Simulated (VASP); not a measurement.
An input for the unnamed code (written as the equivalent of a VASP run, and not itself run):

Unnamed-code input:
```yaml
crystal:
  lattice:
    - [6.1050750, -2.0272850, 0.0000000]
    - [6.1050750, 2.0272850, 0.0000000]
    - [-1.3474860, 0.0000000, 5.0181640]
  atoms:
    - { symbol: Ni, position: [0.0000000, 0.0000000, 0.0000000] }
    - { symbol: Ni, position: [0.7841600, 0.7841600, 0.6635600] }
    - { symbol: Ni, position: [0.2158400, 0.2158400, 0.3364400] }
    - { symbol: Sn, position: [0.5726500, 0.5726500, 0.3135700] }
    - { symbol: Sn, position: [0.4273500, 0.4273500, 0.6864300] }
    - { symbol: Sn, position: [0.8278800, 0.8278800, 0.1874400] }
    - { symbol: Sn, position: [0.1721200, 0.1721200, 0.8125600] }
kpoints:
  mp_grid: { grid: [4, 4, 3] }
hamiltonian:
  xc: pbesol
  pseudopotentials: { kind: paw }
magnetization: { noncollinear: true, spin_orbit: true }
scf:
  occupations: { method: fermi_dirac, width: 0.1 }
  max_iter: 100
output: { forces: true, stress: true, eigenvalues: true }
```

### Question
Write the VASP files for the same calculation (PBEsol+SOC).

### Answer
One answer among several that fit: 
### INCAR
```
SYSTEM = Ni3Sn4
PREC = Accurate; ENCUT = 300; LREAL = .FALSE.
LASPH = .TRUE.
EDIFF = 1E-6; NELM = 100; ALGO = Normal
LMAXMIX = 4
ISMEAR = -1; SIGMA = 0.1
GGA = PS; GGA_COMPAT = .FALSE.
MAGMOM = 21*0.0; LSORBIT = .TRUE.; LNONCOLLINEAR = .TRUE.
ISIF = 2
LWAVE = .FALSE.; LCHARG = .FALSE.; LORBIT = 11
```

File POSCAR:
```
Ni3Sn4
6.1050750
  1.0000000000  -0.3320655356   0.0000000000
  1.0000000000   0.3320655356   0.0000000000
 -0.2207157160   0.0000000000   0.8219659873
Ni Sn
3 4
Cartesian
  0.0000000000   0.0000000000   0.0000000000
  1.4218618795  -0.0000000000   0.5454237505
  0.3574224045  -0.0000000000   0.2765422368
  1.0760901729   0.0000000000   0.2577438746
  0.7031941111  -0.0000000000   0.5642221127
  1.6143890462  -0.0000000000   0.1540693047
  0.1648952378  -0.0000000000   0.6678966827
```

File KPOINTS:
```
kpoints
0
Gamma
4 4 3
```

POTCAR, in this order: Ni Sn_d (PBE.64 set). Program: vasp_ncl.

What does not carry over: each code has its own PAW files, so the cut-off isn't converted (ENCUT is set for VASP's; basis.ecutwfc is left out, and the unnamed code then takes the one that its files recommend); the unnamed code stops its SCF on the density residual and VASP on the energy change (EDIFF).

The structure comes from a computed database's Ni3Sn4 entry; how it stands against other phases isn't given here. The cell was not relaxed at this level. The k-mesh is coarse (spacing up to 0.42 per Å, 2π included), so the numbers may not be converged in it. The run is one of a series of settings (GGA_COMPAT = .FALSE., LNONCOLLINEAR = .TRUE., LSORBIT = .TRUE., MAGMOM = 0.0 0.0 0.0 0.0 0.0 0.0 0.0 0.0 0.0 0.0 0.0 0.0 0.0 0.0 0.0 0.0 0.0 0.0 0.0 0.0 0.0, program vasp_ncl against the base run), some of them coarse on purpose.
